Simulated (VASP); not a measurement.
Method: HSE06 screened hybrid, VASP's PBE PAW potentials (set 64) (plane waves; VASP).

A VASP calculation is set up with these files.

### KPOINTS
```
Automatic
0
Gamma
1 1 1
0 0 0
```

INCAR:
```
SYSTEM = Zn35O36
PREC = Normal
ENCUT = 400
EDIFF = 1E-5
NELM = 50
ALGO = Normal
LREAL = Auto
LASPH = .TRUE.
ISMEAR = 0
SIGMA = 0.05
GGA = PE
LMAXMIX = 4
LWAVE = .FALSE.
LCHARG = .FALSE.
NELMIN = 4
ISYM = 0
NELECT = 638.0
ISPIN = 2
NUPDOWN = 2
MAGMOM = 71*0.0282
LORBIT = 10
HFSCREEN = 0.2
AEXX = 0.25
LHFCALC = .TRUE.
PRECFOCK = Fast
ISIF = 0
```

File POSCAR:
```
Zn35O36
1
    4.9323206973    -8.5430314063     0.0000000000
    4.9323206973     8.5430314063     0.0000000000
    0.0000000000     0.0000000000    10.5847754337
Zn O
35 36
Direct
  0.2225077586   0.1117952099   0.2511449189
  0.1108875662   0.2223351631   0.0008432581
  0.2224490094   0.1116968735   0.7507735520
  0.1141617985   0.2257634020   0.5004022165
  0.2258381857   0.4462123208   0.2518686965
  0.1109476361   0.5549726291   0.0008250798
  0.2243857483   0.4453603683   0.7469282698
  0.1143559115   0.5551362245   0.5004534553
  0.2224566195   0.7774042692   0.2510519627
  0.1110938259   0.8887682606   0.0016242225
  0.2225582103   0.7772649327   0.7508209636
  0.1110061761   0.8888727647   0.5016057843
  0.5542136432   0.1105218342   0.2524011950
  0.4447532750   0.2223659479   0.0009049143
  0.5556866199   0.1111407142   0.7506033260
  0.4446134513   0.2259493215   0.5004295528
  0.5535867400   0.4462715913   0.2518916234
  0.4443323774   0.5555331070   0.9915322444
  0.5543801722   0.4454467134   0.7470974371
  0.5535120461   0.7740159155   0.2517923404
  0.4448692463   0.8889626171   0.0007060795
  0.5543275290   0.7752846651   0.7468519708
  0.4447126006   0.8854731807   0.5004390460
  0.8893317221   0.1105111756   0.2523799549
  0.7777030753   0.2221250712   0.0022431394
  0.8885833145   0.1110694677   0.7505908812
  0.7777158065   0.2222698811   0.4983466190
  0.8894060381   0.4456750579   0.2524452610
  0.7774063177   0.5550241031   0.0008703400
  0.8886473519   0.4440641309   0.7505974017
  0.7739358235   0.5552827395   0.5004142137
  0.8881447468   0.7774506739   0.2511748249
  0.7773648239   0.8889488571   0.0008162004
  0.8880148610   0.7773640143   0.7508330785
  0.7740188137   0.8855134205   0.5004057722
  0.2216305775   0.1102260575   0.4409313017
  0.1107690347   0.2212236253   0.1894896287
  0.2219647277   0.1105825145   0.9403302133
  0.1100632298   0.2208478978   0.6902982382
  0.2011422468   0.4338624300   0.4330873933
  0.1108061831   0.5562195632   0.1894681502
  0.2184489118   0.4423937361   0.9404566374
  0.1101726475   0.5556964489   0.6903531990
  0.2216891515   0.7781408262   0.4408753990
  0.1110539094   0.8889156048   0.1911870408
  0.2219868377   0.7778212236   0.9403768969
  0.1110265675   0.8887356621   0.6911656988
  0.5539512400   0.1103183222   0.4415486075
  0.4435951860   0.2212971409   0.1895205918
  0.5561569193   0.1113961524   0.9401641896
  0.4439774501   0.2209546666   0.6903197766
  0.5658676491   0.4339792233   0.4330802930
  0.4442929537   0.5555020187   0.1838546414
  0.5572406408   0.4425133864   0.9406091356
  0.4443303970   0.5553482495   0.7135803498
  0.5658745373   0.7986798856   0.4330263627
  0.4436146897   0.8891153749   0.1893633178
  0.5573243427   0.7813002430   0.9403846893
  0.4440872911   0.8896179273   0.6903868241
  0.8894228640   0.1103198685   0.4415369072
  0.7776544244   0.2222688623   0.1920029418
  0.8884848862   0.1113541743   0.9401456863
  0.7776098584   0.2220809377   0.6891334988
  0.8895507670   0.4459672751   0.4415816915
  0.7786037262   0.5562772224   0.1895442553
  0.8885109866   0.4436994579   0.9401868834
  0.7788535677   0.5557732286   0.6903338196
  0.8897277258   0.7782625060   0.4409640250
  0.7786005667   0.8891079164   0.1894774575
  0.8892556048   0.7779170765   0.9403825843
  0.7787988582   0.8896436744   0.6902698761
```

POTCAR, in this order: Zn O (PBE.64 set). Program: vasp_gam. Read from the step before: WAVECAR.

The resulting files:

OSZICAR:
```
       N       E                     dE             d eps       ncg     rms          rms(c)
DAV:   1    -0.399249602953E+03   -0.39925E+03   -0.23345E+01  1881   0.428E+01    0.104E+01
DAV:   2    -0.399078336469E+03    0.17127E+00   -0.11405E+01  1932   0.145E+01    0.359E+00
DAV:   3    -0.399158398070E+03   -0.80062E-01   -0.11100E+00  2046   0.461E+00    0.295E+00
DAV:   4    -0.399198795061E+03   -0.40397E-01   -0.37961E-01  2460   0.312E+00    0.159E+00
DAV:   5    -0.399206371056E+03   -0.75760E-02   -0.28967E-01  2082   0.184E+00    0.122E+00
DAV:   6    -0.399197150433E+03    0.92206E-02   -0.80195E-02  1758   0.776E-01    0.706E-01
DAV:   7    -0.399194059571E+03    0.30909E-02   -0.27810E-02  1830   0.572E-01    0.361E-01
DAV:   8    -0.399194045783E+03    0.13788E-04   -0.12235E-02  1839   0.379E-01    0.245E-01
DAV:   9    -0.399194954242E+03   -0.90846E-03   -0.73822E-03  1875   0.295E-01    0.233E-01
DAV:  10    -0.399195643002E+03   -0.68876E-03   -0.48415E-03  2055   0.310E-01    0.270E-01
DAV:  11    -0.399195683848E+03   -0.40846E-04   -0.75492E-03  2496   0.370E-01    0.272E-01
DAV:  12    -0.399195497522E+03    0.18633E-03   -0.82257E-03  2451   0.487E-01    0.242E-01
DAV:  13    -0.399195337456E+03    0.16007E-03   -0.63088E-03  2325   0.412E-01    0.209E-01
DAV:  14    -0.399195248386E+03    0.89071E-04   -0.45972E-03  2181   0.271E-01    0.184E-01
DAV:  15    -0.399195205609E+03    0.42777E-04   -0.33375E-03  2046   0.187E-01    0.162E-01
DAV:  16    -0.399195141990E+03    0.63619E-04   -0.19141E-03  2577   0.182E-01    0.137E-01
DAV:  17    -0.399195108065E+03    0.33925E-04   -0.13540E-03  2433   0.170E-01    0.110E-01
DAV:  18    -0.399195171875E+03   -0.63809E-04   -0.12256E-03  1866   0.109E-01    0.895E-02
DAV:  19    -0.399195207986E+03   -0.36112E-04   -0.44513E-04  1938   0.756E-02    0.679E-02
DAV:  20    -0.399195244203E+03   -0.36216E-04   -0.31831E-04  1857   0.540E-02    0.515E-02
DAV:  21    -0.399195270791E+03   -0.26589E-04   -0.14745E-04  1776   0.364E-02    0.420E-02
DAV:  22    -0.399195289291E+03   -0.18499E-04   -0.10114E-04  1722   0.460E-02    0.430E-02
DAV:  23    -0.399195296239E+03   -0.69483E-05   -0.15946E-04  1578   0.500E-02    0.430E-02
DAV:  24    -0.399195298032E+03   -0.17932E-05   -0.20601E-04  1740   0.613E-02    0.414E-02
DAV:  25    -0.399195297083E+03    0.94925E-06   -0.18953E-04  1911   0.646E-02    0.409E-02
DAV:  26    -0.399195292622E+03    0.44613E-05   -0.17496E-04  1722   0.613E-02    0.394E-02
DAV:  27    -0.399195289032E+03    0.35892E-05   -0.16822E-04  1956   0.545E-02    0.361E-02
DAV:  28    -0.399195287972E+03    0.10603E-05   -0.13392E-04  1776   0.473E-02    0.321E-02
DAV:  29    -0.399195290212E+03   -0.22395E-05   -0.11476E-04  1767   0.358E-02    0.284E-02
DAV:  30    -0.399195290412E+03   -0.20074E-06   -0.58904E-05  1245   0.331E-02
   1 F= -.39919529E+03 E0= -.39919529E+03  d E =-.258119E-10  mag=     2.0000
```

File OUTCAR:
```
------------------------ aborting loop because EDIFF is reached ----------------------------------------
  volume of cell :      892.02
      direct lattice vectors                 reciprocal lattice vectors
     4.932320697 -8.543031406  0.000000000     0.101372159 -0.058527234  0.000000000
     4.932320697  8.543031406  0.000000000     0.101372159  0.058527234  0.000000000
     0.000000000  0.000000000 10.584775434     0.000000000  0.000000000  0.094475316
  FREE ENERGIE OF THE ION-ELECTRON SYSTEM (eV)
  ---------------------------------------------------
  free  energy   TOTEN  =      -399.1952904123 eV

  energy  without entropy=     -399.1952904122  energy(sigma->0) =     -399.19529041

  exchange ACFDT corr.  =         0.00000000  see jH, gK, PRB 81, 115126

 total charge

# of ion       s       p       d       tot
------------------------------------------
    1        0.421   0.453   9.924  10.799
    2        0.422   0.458   9.927  10.806
    3        0.420   0.453   9.925  10.799
    4        0.428   0.468   9.918  10.815
    5        0.423   0.459   9.919  10.801
    6        0.422   0.458   9.927  10.806
    7        0.426   0.466   9.930  10.822
    8        0.427   0.472   9.923  10.821
    9        0.421   0.453   9.924  10.799
   10        0.420   0.452   9.925  10.796
   11        0.420   0.453   9.925  10.798
   12        0.421   0.456   9.926  10.802
   13        0.418   0.448   9.923  10.789
   14        0.422   0.458   9.927  10.807
   15        0.420   0.454   9.926  10.799
   16        0.428   0.469   9.928  10.824
   17        0.424   0.459   9.926  10.809
   18        0.411   0.439   9.923  10.774
   19        0.424   0.465   9.930  10.819
   20        0.423   0.459   9.919  10.800
   21        0.422   0.458   9.927  10.806
   22        0.426   0.466   9.930  10.822
   23        0.427   0.472   9.922  10.821
   24        0.419   0.449   9.922  10.789
   25        0.420   0.450   9.924  10.794
   26        0.420   0.455   9.926  10.800
   27        0.417   0.447   9.919  10.783
   28        0.418   0.448   9.923  10.789
   29        0.421   0.458   9.927  10.806
   30        0.419   0.454   9.926  10.799
   31        0.428   0.469   9.928  10.824
   32        0.421   0.453   9.924  10.798
   33        0.422   0.457   9.927  10.806
   34        0.420   0.453   9.925  10.798
   35        0.428   0.468   9.918  10.814
   36        1.577   3.497   0.000   5.074
   37        1.578   3.494   0.000   5.072
   38        1.578   3.496   0.000   5.074
   39        1.577   3.498   0.000   5.075
   40        1.591   3.437   0.000   5.029
   41        1.578   3.495   0.000   5.073
   42        1.578   3.498   0.000   5.076
   43        1.577   3.499   0.000   5.075
   44        1.577   3.496   0.000   5.073
   45        1.578   3.496   0.000   5.074
   46        1.578   3.496   0.000   5.074
   47        1.578   3.496   0.000   5.074
   48        1.580   3.486   0.000   5.067
   49        1.578   3.496   0.000   5.073
   50        1.578   3.497   0.000   5.075
   51        1.577   3.499   0.000   5.075
   52        1.577   3.491   0.000   5.068
   53        1.577   3.489   0.000   5.066
   54        1.578   3.499   0.000   5.076
   55        1.575   3.508   0.000   5.083
   56        1.591   3.436   0.000   5.028
   57        1.578   3.495   0.000   5.073
   58        1.578   3.498   0.000   5.076
   59        1.577   3.499   0.000   5.075
   60        1.584   3.472   0.000   5.057
   61        1.578   3.492   0.000   5.070
   62        1.578   3.497   0.000   5.075
   63        1.577   3.496   0.000   5.073
   64        1.580   3.487   0.000   5.067
   65        1.578   3.495   0.000   5.073
   66        1.578   3.497   0.000   5.075
   67        1.577   3.499   0.000   5.075
   68        1.577   3.497   0.000   5.074
   69        1.578   3.494   0.000   5.072
   70        1.578   3.496   0.000   5.074
   71        1.577   3.499   0.000   5.075
--------------------------------------------------
tot         71.592 141.721 347.361 560.675

 magnetization (x)

# of ion       s       p       d       tot
------------------------------------------
    1        0.010   0.000  -0.000   0.010
    2        0.009   0.000  -0.000   0.009
    3        0.010   0.000  -0.000   0.010
    4        0.002  -0.003   0.019   0.018
    5        0.006  -0.004   0.012   0.014
    6        0.009   0.000  -0.000   0.009
    7        0.008   0.001   0.001   0.009
    8        0.004  -0.004   0.013   0.013
    9        0.011   0.000  -0.000   0.010
   10        0.010   0.000  -0.001   0.010
   11        0.010   0.000  -0.001   0.010
   12        0.009   0.000   0.001   0.010
   13        0.010   0.000   0.000   0.010
   14        0.009   0.000  -0.001   0.009
...
```
(Selected blocks of OUTCAR.)

The cell is charged, with a uniform compensating background. The supercell is sampled at Γ alone, which is coarse: total energies, pressure and levels can be off, energies of defects by several tenths of an eV.

The cell is a supercell with a defect, built from ZnO (wurtzite): vac_Zn, charge -2. NUPDOWN = 2 holds it in a triplet, which is an excited state: with this charge the oxygen 2p states can all be filled, and the ground state is a closed-shell singlet. The total energy here is thus not that of the ground state. The cell's shape comes from a PBE relaxation.
